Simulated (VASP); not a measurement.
The system is Li3GaAs2.

```
Li Ga As
1.0
     5.32801    0.00000    0.00000
    -2.66401    4.61419    0.00000
     0.00000    0.00000    4.53806
Li Ga As
3 1 2
Cartesian
  -1.3320 2.3071 0.0000
  2.6640 0.0000 0.0000
  1.3320 2.3071 0.0000
  0.0000 0.0000 2.2690
  0.0000 3.0761 3.1026
  2.6640 1.5381 1.4355
```

The cell was built by a generator and needn't be a form met in nature.

The cell isn't the ideal one: species swapped into the RbAu3Se2 type (P-3m1, No. 164).

| Quantity | Value |
| --- | --- |
| Program | VASP 6.6.1 |
| Task | relaxation of cell and atoms |
| Functional | PBE |
| Potentials or basis | VASP PAW PBE potentials, release 64 (Li_sv, Ga_d, As) |
| Cutoff | 600 eV |
| k mesh | 6 × 6 × 4 |
| Occupations | gaussian, width 0.1 eV |
| Spin | no spin polarisation |

At the start: pressure 9.4 GPa; volume 18.59 Å³/atom.

Question: How do energy, volume and symmetry change on relaxing?

Answer: Over 11 steps the energy falls by 644.0 meV/atom and the volume is 17.30 Å³/atom (-6.9 %); space group P6/mmm (No. 191, to 0.05 Å).

The path:
```
step  energy change (eV)  largest force (eV/Å)  pressure (GPa)  volume (Å³)
   1              0.0000                5.1576            9.38       111.57
   2             -2.1755                2.0889           -1.35       130.07
   3             -2.3569                1.2055           -3.73       137.65
   4             -2.8048                1.1798           -3.63       128.70
   5             -3.7493                0.7107            0.06       104.00
   6             -3.7291                0.2648            4.52        94.63
   7             -3.7854                0.5751            1.84        99.63
   8             -3.7851                0.5398            2.18        98.90
   9             -3.8587                0.0133            0.85       101.56
  10             -3.8593                0.0667            0.74       101.84
  11             -3.8642                0.0125           -0.05       103.82
```

Final structure:
```yaml
crystal:
  lattice:
    - [5.31814, 0.00000, 0.00000]
    - [-2.65907, 4.60565, 0.00000]
    - [0.00000, 0.00000, 4.23851]
  atoms:
    - { symbol: Li, position: [0.00000, 0.50000, 0.00000] }
    - { symbol: Li, position: [0.50000, 0.00000, 0.00000] }
    - { symbol: Li, position: [0.50000, 0.50000, 0.00000] }
    - { symbol: Ga, position: [0.00000, 0.00000, 0.50000] }
    - { symbol: As, position: [0.33333, 0.66667, 0.50056] }
    - { symbol: As, position: [0.66667, 0.33333, 0.49945] }
```

Caveat: the cutoff is under 1.25 times the usual one of these potentials, so pressure, stress and relaxed cells hold a basis-set (Pulay) error.

Run time: the PBE cell relaxation behind this (6 atoms in its input) took 6.4 min of wall time on one MPI rank of Intel Xeon 6975P-C (Granite Rapids). The command was `mpirun -np 1 vasp_std > vasp.out`. The host was shared with other jobs, which can slow a run.
